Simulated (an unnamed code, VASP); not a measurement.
## Cross-check of WSe2 between VASP and the unnamed code

One calculation is typed for both programs; each brings its own data sets. How far apart do they land? The cell is taken from a series of runs on this material, whose earlier steps may have relaxed, scaled, displaced or heated it; both programs get it as it stands.

Method: plane waves, with VASP 6.6.1 beside it; PBEsol with D3(BJ), in the unnamed code.

### 1. The starting structure

The cell holds 6 atoms: 2 W and 4 Se. Its edges and angles: a = 3.235 Å, b = 3.235 Å, c = 43.440 Å, α = 90.0°, β = 90.0°, γ = 120.0°. Vacuum lies along c.

### 2. VASP: zone-centre phonons, PBEsol with D3(BJ)

Second derivatives magnify differences that forces hide, and they need a tight electronic threshold.

Lines of VASP's logs that name or quote its potential files are left out.

Contents of INCAR:

```
SYSTEM = WSe2
PREC = Accurate
ENCUT = 600
EDIFF = 1E-08
NELM = 120
ISMEAR = 0
SIGMA = 0.01
LREAL = .FALSE.
ALGO = Normal
GGA = PS
IVDW = 12
NBANDS = 24
LASPH = .TRUE.
LORBIT = 11
LWAVE = .FALSE.
LCHARG = .FALSE.
ISIF = 2
IBRION = 6
NFREE = 2
POTIM = 0.015
NSW = 1
GGA_COMPAT = .FALSE.
EFERMI = MIDGAP
NELMDL = -8
KPAR = 2
```

Contents of POSCAR:

```
WSe2
1.0
    3.2353641047      0.0000000000      0.0000000000
   -1.6176820523      2.8019075052      0.0000000000
    0.0000000000      0.0000000000     43.4400346400
W Se
2 4
Direct
    0.3333333334      0.6666666668      0.2256647761
    0.6666666668      0.3333333334      0.3687178070
    0.6666666668      0.3333333334      0.1869695194
    0.6666666668      0.3333333334      0.2643756176
    0.3333333334      0.6666666668      0.3300069655
    0.3333333334      0.6666666668      0.4074130637
```

Contents of KPOINTS:

```
Automatic mesh
0
Gamma
9 9 1
0 0 0
```

Potentials, in the order of the species: W and Se (PBE family, release 64).

Started as:

```sh
mpirun -np 2 vasp_std
```

Numbers of over 12 decimals in the logs are rounded to 6 here.

Output:

```text
[banner, memory and clock lines left out]
running    2 mpi-ranks, on    1 nodes
 distrk:  each k-point on    1 cores,    2 groups
 distr:  one band on    1 cores,    1 groups

 POSCAR found type information on POSCAR W Se
 POSCAR found :  2 types and       6 ions
|                                                                             |
|               ----> ADVICE to this user running VASP <----                  |
|                                                                             |
|     You enforced a specific xc type in the INCAR file but a different       |
|     [... a line on the potential file left out ...]
|     I HOPE YOU KNOW WHAT YOU ARE DOING!                                     |
|                                                                             |

 LDA part: xc-table for (Slater+PW92), standard interpolation
 POSCAR, INCAR and KPOINTS ok, starting setup
 FFT: planning ... GRIDC
 FFT: planning ... GRID_SOFT
 FFT: planning ... GRID
 WAVECAR not read
 entering main loop
       N       E                     dE             d eps       ncg     rms          rms(c)
DAV:   1     0.299697776914E+03    0.29970E+03   -0.13146E+04   584   0.124E+03
DAV:   2    -0.856293428937E+01   -0.30826E+03   -0.29734E+03   912   0.219E+02
DAV:   3    -0.474694244038E+02   -0.38906E+02   -0.38708E+02   728   0.901E+01
DAV:   4    -0.485279871105E+02   -0.10586E+01   -0.10508E+01   792   0.182E+01
DAV:   5    -0.485615595496E+02   -0.33572E-01   -0.33545E-01   800   0.273E+00
DAV:   6    -0.485622935820E+02   -0.73403E-03   -0.73279E-03   808   0.427E-01
DAV:   7    -0.485623269075E+02   -0.33325E-04   -0.33321E-04   856   0.753E-02
DAV:   8    -0.485623276211E+02   -0.71361E-06   -0.71318E-06   824   0.837E-03    0.335E+01
DAV:   9    -0.470479643557E+02    0.15144E+01   -0.64800E+00   864   0.124E+01    0.138E+01
DAV:  10    -0.467914719489E+02    0.25649E+00   -0.40679E+00   768   0.102E+01    0.739E+00
DAV:  11    -0.465929102560E+02    0.19856E+00   -0.64778E-01   792   0.494E+00    0.696E-01
DAV:  12    -0.465912557849E+02    0.16545E-02   -0.79910E-02   800   0.144E+00    0.352E-01
DAV:  13    -0.465893295396E+02    0.19262E-02   -0.95757E-03   792   0.572E-01    0.267E-01
DAV:  14    -0.465891166320E+02    0.21291E-03   -0.13877E-03   744   0.208E-01    0.875E-02
[...]
DAV:  25    -0.465894584880E+02   -0.24880E-05   -0.47960E-08   624   0.513E-04    0.508E-04
DAV:  26    -0.465894598030E+02   -0.13150E-05   -0.23478E-08   584   0.539E-04    0.270E-04
DAV:  27    -0.465894603571E+02   -0.55410E-06   -0.70693E-09   544   0.348E-04    0.217E-04
DAV:  28    -0.465894605580E+02   -0.20095E-06   -0.50064E-10   480   0.212E-04    0.160E-04
DAV:  29    -0.465894606292E+02   -0.71221E-07    0.11269E-09   472   0.734E-05    0.458E-05
DAV:  30    -0.465894606732E+02   -0.43965E-07    0.11399E-09   448   0.838E-05    0.398E-05
DAV:  31    -0.465894606857E+02   -0.12456E-07    0.14357E-09   408   0.514E-05    0.428E-05
DAV:  32    -0.465894606863E+02   -0.61436E-09    0.15662E-09   352   0.276E-05
   1 F= -.48869365E+02 E0= -.48869365E+02  d E =0.000000E+00
[...]
8 F= -.48867602E+02 E0= -.48867602E+02  d E =0.000000E+00
[...]
9 F= -.48867301E+02 E0= -.48867301E+02  d E =0.000000E+00
[...]
10 F= -.48868303E+02 E0= -.48868303E+02  d E =0.000000E+00
[...]
11 F= -.48868303E+02 E0= -.48868303E+02  d E =0.000000E+00
[...]
12 F= -.48867287E+02 E0= -.48867287E+02  d E =0.000000E+00
 Finite differences progress:
  Degree of freedom:   6/  6
  Displacement:        1/  2
  Total:              11/ 12
 bond charge predicted
       N       E                     dE             d eps       ncg     rms          rms(c)
DAV:   1    -0.465861610079E+02    0.60984E-03   -0.79906E-01   584   0.417E+00    0.385E-01
DAV:   2    -0.465883370785E+02   -0.21761E-02   -0.28686E-02   760   0.103E+00    0.388E-01
DAV:   3    -0.465883254211E+02    0.11657E-04   -0.47497E-04   696   0.128E-01    0.322E-01
DAV:   4    -0.465882858436E+02    0.39578E-04   -0.42525E-04   776   0.104E-01    0.364E-02
DAV:   5    -0.465882625543E+02    0.23289E-04   -0.10739E-04   800   0.692E-02    0.274E-02
DAV:   6    -0.465882607345E+02    0.18197E-05   -0.12296E-05   752   0.260E-02    0.200E-02
DAV:   7    -0.465882573234E+02    0.34112E-05   -0.12847E-05   704   0.193E-02    0.759E-03
DAV:   8    -0.465882573119E+02    0.11470E-07   -0.22746E-06   792   0.790E-03    0.315E-03
DAV:   9    -0.465882572380E+02    0.73916E-07   -0.36223E-07   728   0.291E-03    0.195E-03
DAV:  10    -0.465882573413E+02   -0.10335E-06   -0.26791E-08   656   0.137E-03    0.147E-03
DAV:  11    -0.465882574081E+02   -0.66780E-07   -0.51206E-08   744   0.143E-03    0.775E-04
DAV:  12    -0.465882574346E+02   -0.26452E-07   -0.12596E-08   408   0.640E-04    0.553E-04
DAV:  13    -0.465882574680E+02   -0.33439E-07   -0.92649E-10   408   0.333E-04    0.374E-04
DAV:  14    -0.465882575293E+02   -0.61305E-07    0.33495E-11   424   0.223E-04    0.179E-04
DAV:  15    -0.465882575710E+02   -0.41633E-07    0.88689E-10   360   0.121E-04    0.824E-05
DAV:  16    -0.465882576086E+02   -0.37619E-07    0.11903E-09   360   0.924E-05    0.406E-05
DAV:  17    -0.465882576860E+02   -0.77440E-07    0.37343E-10   448   0.857E-05    0.570E-05
DAV:  18    -0.465882576951E+02   -0.91286E-08    0.14630E-09   320   0.438E-05
  13 F= -.48867546E+02 E0= -.48867546E+02  d E =0.000000E+00
 Finite differences progress:
  Degree of freedom:   6/  6
  Displacement:        2/  2
  Total:              12/ 12
```

Parts of OUTCAR (step 2):

```text
ion  position               nearest neighbor table
   1  0.333  0.667  0.226-   3 2.51   3 2.51   3 2.51   4 2.51   4 2.51   4 2.51
   2  0.667  0.333  0.369-   6 2.51   6 2.51   6 2.51   5 2.51   5 2.51   5 2.51
   3  0.667  0.333  0.187-   1 2.51   1 2.51   1 2.51
   4  0.667  0.333  0.264-   1 2.51   1 2.51   1 2.51
   5  0.333  0.667  0.330-   2 2.51   2 2.51   2 2.51
   6  0.333  0.667  0.407-   2 2.51   2 2.51   2 2.51

  LATTYP: Found a hexagonal cell.
 ALAT       =     3.2353641047
 C/A-ratio  =    13.4266293481

 Subroutine GETGRP returns: Found 12 space group operations
 (whereof  6 operations were pure point group operations)

The static configuration has the point symmetry C_3v.
 The point group associated with its full space group is D_3d.

 Found     12 irreducible k-points:

   k-points           NKPTS =     12   k-points in BZ     NKDIM =     12   number of bands    NBANDS=     24

   dimension x,y,z NGX =    28 NGY =   28 NGZ =  350
   dimension x,y,z NGXF=    56 NGYF=   56 NGZF=  700

   ENCUT  =  600.0 eV  44.10 Ry    6.64 a.u.   6.46  6.46 86.76*2*pi/ulx,y,z

   NELECT =      36.0000    total number of electrons

 k-points in reciprocal lattice and weights: Automatic mesh
   0.00000000  0.00000000  0.00000000       0.012
   0.11111111 -0.00000000  0.00000000       0.074
   0.22222222 -0.00000000  0.00000000       0.074
   0.33333333  0.00000000  0.00000000       0.074
   0.44444444 -0.00000000  0.00000000       0.074
   0.11111111  0.11111111  0.00000000       0.074
   0.22222222  0.11111111  0.00000000       0.148
   0.33333333  0.11111111  0.00000000       0.148
   0.44444444  0.11111111  0.00000000       0.074
   0.22222222  0.22222222  0.00000000       0.074
   0.33333333  0.22222222  0.00000000       0.148
   0.33333333  0.33333333  0.00000000       0.025

 Edisp (eV)   -2.28052

 average (electrostatic) potential at core
       1 -47.2897       2 -47.2839       3 -60.0867       4 -60.1246       5 -60.1043
       6 -60.0691

 E-fermi :  -1.1577

 k-point     1 :       0.0000    0.0000    0.0000
  band No.  band energies     occupation
    ...
     14      -3.1840      2.00000
     15      -3.1168      2.00000
     16      -3.1168      2.00000
     17      -2.7540      2.00000
     18      -1.7712      2.00000
     19       1.0673      0.00000
     20       1.0673      0.00000
     21       1.1361      0.00000
     22       1.1361      0.00000
     23       1.2391      0.00000
    ...

 k-point     2 :       0.1111   -0.0000    0.0000
  band No.  band energies     occupation
    ...
     14      -3.4354      2.00000
     15      -3.2640      2.00000
     16      -3.0611      2.00000
     17      -2.7398      2.00000
     18      -2.0572      2.00000
     19       0.5564      0.00000
     20       0.6608      0.00000
     21       0.7551      0.00000
     22       0.8881      0.00000
     23       0.9167      0.00000
    ...

 k-point     3 :       0.2222   -0.0000    0.0000
  band No.  band energies     occupation
    ...
     14      -3.6907      2.00000
     15      -3.6165      2.00000
     16      -3.3938      2.00000
     17      -2.9853      2.00000
     18      -2.8641      2.00000
     19      -0.2195      0.00000
     20       0.2127      0.00000
     21       0.4723      0.00000
     22       0.6752      0.00000
     23       0.6991      0.00000
    ...

 Edisp (eV)   -2.27929

  Total       0.02482     0.02482     0.34783     0.00000    -0.00000    -0.00000
  in kB       0.10096     0.10096     1.41516     0.00000    -0.00000    -0.00000
  external pressure =        0.54 kB  Pullay stress =        0.00 kB

  energy-cutoff  :      600.00
[...]
1.61768      0.93397      8.12196         0.000000     -0.000000     -0.014090
      1.61768      0.93397     11.46949        -0.000000     -0.000000      0.255140
      0.00000      1.86794     14.33551        -0.000000     -0.000000      0.001119
      0.00000      1.86794     17.69804        -0.000000      0.000000     -0.010949
 -----------------------------------------------------------------------------------
    total drift:                               -0.000000     -0.000000     -0.000079

  FREE ENERGIE OF THE ION-ELECTRON SYSTEM (eV)
  ---------------------------------------------------
  free  energy   TOTEN  =       -48.8675460140 eV

  energy  without entropy=      -48.8675460140  energy(sigma->0) =      -48.86754601

 Eigenvectors and eigenvalues of the dynamical matrix
 ----------------------------------------------------

   1 f  =    9.400430 THz    59.064642 2PiTHz  313.564584 cm-1    38.877036 meV
             X         Y         Z           dx          dy          dz
      0.000000  1.867938  9.802886     0.000000    0.000000    0.476019
      1.617682  0.933969 16.017114     0.000000    0.000000   -0.476019
      1.617682  0.933969  8.121962    -0.000000   -0.000000   -0.363828
      1.617682  0.933969 11.484486     0.000000    0.000000   -0.375547
      0.000000  1.867938 14.335514    -0.000000   -0.000000    0.375547
      0.000000  1.867938 17.698038     0.000000   -0.000000    0.363828

   2 f  =    9.365769 THz    58.846859 2PiTHz  312.408410 cm-1    38.733689 meV
             X         Y         Z           dx          dy          dz
      0.000000  1.867938  9.802886     0.000000    0.000000    0.480601
      1.617682  0.933969 16.017114    -0.000000    0.000000    0.480601
      1.617682  0.933969  8.121962    -0.000000   -0.000000   -0.374807
      1.617682  0.933969 11.484486     0.000000    0.000000   -0.358528
      0.000000  1.867938 14.335514    -0.000000   -0.000000   -0.358528
      0.000000  1.867938 17.698038     0.000000    0.000000   -0.374807

   3 f  =    7.689793 THz    48.316397 2PiTHz  256.503896 cm-1    31.802416 meV
             X         Y         Z           dx          dy          dz
      0.000000  1.867938  9.802886    -0.000000    0.000000   -0.020068
      1.617682  0.933969 16.017114    -0.000000    0.000000    0.020068
      1.617682  0.933969  8.121962     0.000000   -0.000000    0.494775
      1.617682  0.933969 11.484486    -0.000000   -0.000000   -0.504772
      0.000000  1.867938 14.335514     0.000000   -0.000000    0.504772
      0.000000  1.867938 17.698038     0.000000   -0.000000   -0.494775

   4 f  =    7.574407 THz    47.591404 2PiTHz  252.655028 cm-1    31.325217 meV
             X         Y         Z           dx          dy          dz
      0.000000  1.867938  9.802886    -0.000000   -0.000000    0.007827
      1.617682  0.933969 16.017114    -0.000000   -0.000000    0.007827
      1.617682  0.933969  8.121962     0.000000    0.000000    0.493966
      1.617682  0.933969 11.484486     0.000000    0.000000   -0.505902
      0.000000  1.867938 14.335514     0.000000    0.000000   -0.505902
      0.000000  1.867938 17.698038     0.000000    0.000000    0.493966

   5 f  =    7.501020 THz    47.130298 2PiTHz  250.207089 cm-1    31.021711 meV
             X         Y         Z           dx          dy          dz
      0.000000  1.867938  9.802886    -0.214935   -0.429892    0.000000
      1.617682  0.933969 16.017114    -0.214935   -0.429892   -0.000000
      1.617682  0.933969  8.121962     0.165929    0.331875   -0.000000
      1.617682  0.933969 11.484486     0.162057    0.324130    0.000000
      0.000000  1.867938 14.335514     0.162057    0.324130    0.000000
      0.000000  1.867938 17.698038     0.165929    0.331875   -0.000000

   6 f  =    7.501020 THz    47.130298 2PiTHz  250.207089 cm-1    31.021711 meV
             X         Y         Z           dx          dy          dz
      0.000000  1.867938  9.802886     0.429892   -0.214935    0.000000
      1.617682  0.933969 16.017114     0.429892   -0.214935    0.000000
      1.617682  0.933969  8.121962    -0.331875    0.165929    0.000000
      1.617682  0.933969 11.484486    -0.324130    0.162057   -0.000000
      0.000000  1.867938 14.335514    -0.324130    0.162057   -0.000000
      0.000000  1.867938 17.698038    -0.331875    0.165929    0.000000

   7 f  =    7.495527 THz    47.095784 2PiTHz  250.023865 cm-1    30.998994 meV
             X         Y         Z           dx          dy          dz
      0.000000  1.867938  9.802886     0.214541    0.429111    0.000000
      1.617682  0.933969 16.017114    -0.214541   -0.429111   -0.000000
      1.617682  0.933969  8.121962    -0.165683   -0.331388   -0.000000
      1.617682  0.933969 11.484486    -0.162821   -0.325663    0.000000
      0.000000  1.867938 14.335514     0.162821    0.325663    0.000000
      0.000000  1.867938 17.698038     0.165683    0.331388   -0.000000

   8 f  =    7.495527 THz    47.095784 2PiTHz  250.023865 cm-1    30.998994 meV
             X         Y         Z           dx          dy          dz
      0.000000  1.867938  9.802886    -0.429111    0.214541    0.000000
      1.617682  0.933969 16.017114     0.429111   -0.214541    0.000000
      1.617682  0.933969  8.121962     0.331388   -0.165683    0.000000
      1.617682  0.933969 11.484486     0.325663   -0.162821   -0.000000
      0.000000  1.867938 14.335514    -0.325663    0.162821   -0.000000
      0.000000  1.867938 17.698038    -0.331388    0.165683    0.000000

   9 f  =    5.323555 THz    33.448881 2PiTHz  177.574674 cm-1    22.016444 meV
             X         Y         Z           dx          dy          dz
      0.000000  1.867938  9.802886     0.003108    0.006216   -0.000000
      1.617682  0.933969 16.017114    -0.003108   -0.006216   -0.000000
      1.617682  0.933969  8.121962    -0.219571   -0.439172   -0.000000
      1.617682  0.933969 11.484486     0.227526    0.455082    0.000000
      0.000000  1.867938 14.335514    -0.227526   -0.455082   -0.000000
      0.000000  1.867938 17.698038     0.219571    0.439172   -0.000000

  10 f  =    5.323555 THz    33.448881 2PiTHz  177.574674 cm-1    22.016444 meV
             X         Y         Z           dx          dy          dz
      0.000000  1.867938  9.802886     0.006216   -0.003108   -0.000000
      1.617682  0.933969 16.017114    -0.006216    0.003108   -0.000000
      1.617682  0.933969  8.121962    -0.439172    0.219571    0.000000
      1.617682  0.933969 11.484486     0.455082   -0.227526   -0.000000
      0.000000  1.867938 14.335514    -0.455082    0.227526    0.000000
      0.000000  1.867938 17.698038     0.439172   -0.219571   -0.000000

  11 f  =    5.269903 THz    33.111775 2PiTHz  175.785034 cm-1    21.794557 meV
             X         Y         Z           dx          dy          dz
      0.000000  1.867938  9.802886    -0.001864   -0.003728    0.000000
      1.617682  0.933969 16.017114    -0.001864   -0.003728    0.000000
      1.617682  0.933969  8.121962    -0.222166   -0.444367    0.000000
      1.617682  0.933969 11.484486     0.225003    0.450041   -0.000000
      0.000000  1.867938 14.335514     0.225003    0.450041   -0.000000
      0.000000  1.867938 17.698038    -0.222166   -0.444367    0.000000

  12 f  =    5.269903 THz    33.111775 2PiTHz  175.785034 cm-1    21.794557 meV
             X         Y         Z           dx          dy          dz
      0.000000  1.867938  9.802886    -0.003728    0.001864    0.000000
      1.617682  0.933969 16.017114    -0.003728    0.001864    0.000000
      1.617682  0.933969  8.121962    -0.444367    0.222166   -0.000000
      1.617682  0.933969 11.484486     0.450041   -0.225003    0.000000
      0.000000  1.867938 14.335514     0.450041   -0.225003   -0.000000
      0.000000  1.867938 17.698038    -0.444367    0.222166    0.000000

  13 f  =    1.160285 THz     7.290289 2PiTHz   38.702958 cm-1     4.798553 meV
             X         Y         Z           dx          dy          dz
      0.000000  1.867938  9.802886    -0.000000    0.000000    0.522497
      1.617682  0.933969 16.017114     0.000000   -0.000000   -0.522497
      1.617682  0.933969  8.121962    -0.000000    0.000000    0.350467
      1.617682  0.933969 11.484486    -0.000000    0.000000    0.322753
      0.000000  1.867938 14.335514     0.000000   -0.000000   -0.322753
      0.000000  1.867938 17.698038     0.000000   -0.000000   -0.350467
    [... 42 further lines ...]
      1.617682  0.933969 11.484486     0.200979   -0.274084    0.000000
      0.000000  1.867938 14.335514     0.200979   -0.274084    0.000000
      0.000000  1.867938 17.698038     0.200972   -0.274075    0.000000

 ELASTIC MODULI CONTR FROM IONIC RELAXATION (kBar)
 Direction    XX          YY          ZZ          XY          YZ          ZX
 --------------------------------------------------------------------------------
 XX        -151.0519    -96.8738   -328.2358     -0.0000     -3.3472     -0.0000
 YY         -96.8738   -151.0519   -328.2358     -0.0000      3.3472      0.0000
 ZZ        -328.2358   -328.2358   -903.6641     -0.0000      0.0000     -0.0000
 XY          -0.0000     -0.0000     -0.0000    -27.0891      0.0000     -3.3472
 YZ          -3.3472      3.3472      0.0000      0.0000   -434.4880     -0.0000
 ZX          -0.0000      0.0000     -0.0000     -3.3472     -0.0000   -434.4875
 --------------------------------------------------------------------------------

 total charge
# of ion       s       p       d       tot
------------------------------------------
    1        0.546   0.652   4.273   5.471
    2        0.546   0.652   4.273   5.471
    3        1.476   2.357   0.073   3.907
    4        1.479   2.355   0.078   3.912
    5        1.479   2.355   0.078   3.912
    6        1.476   2.357   0.073   3.907
--------------------------------------------------
tot          7.001  10.729   8.850  26.580

[... 3 further parts left out ...]
```

CONTCAR:

```
WSe2
   1.00000000000000
     3.2353641046999999    0.0000000000000000    0.0000000000000000
    -1.6176820523000000    2.8019075052000000    0.0000000000000000
     0.0000000000000000    0.0000000000000000   43.4400346400000004
  W               Se
     2     4
Direct
     0.3333333333999988    0.6666666667999976    0.2256647760999968
     0.6666666667999976    0.3333333333999988    0.3687178070000030
     0.6666666667999976    0.3333333333999988    0.1869695194000016
     0.6666666667999976    0.3333333333999988    0.2640303140079517
     0.3333333333999988    0.6666666667999976    0.3300069654999973
     0.3333333333999988    0.6666666667999976    0.4074130636999982
```

The last energy, forces, stress and levels in OUTCAR belong to the last displaced cell, not to the cell of POSCAR.

Levels, forces or a CONTCAR printed for this step are those of its last displaced cell, not of the structure at rest.

[end of part 1 of 2]

[Lines on the potential files, build, host, timing and source positions are cut from VASP's logs without a mark.]

[Logs are printed without paths, hosts, clocks, repeated set-up lines and the standing remarks that a program may print on its own settings, such as how far it seeks lower states.]

[Hosts, paths, dates, database ids (printed as entryN), source tags and the programs' standing remarks are cut or masked in the printed files.]

[VASP runs that did not converge can be left out without a line of their own.]
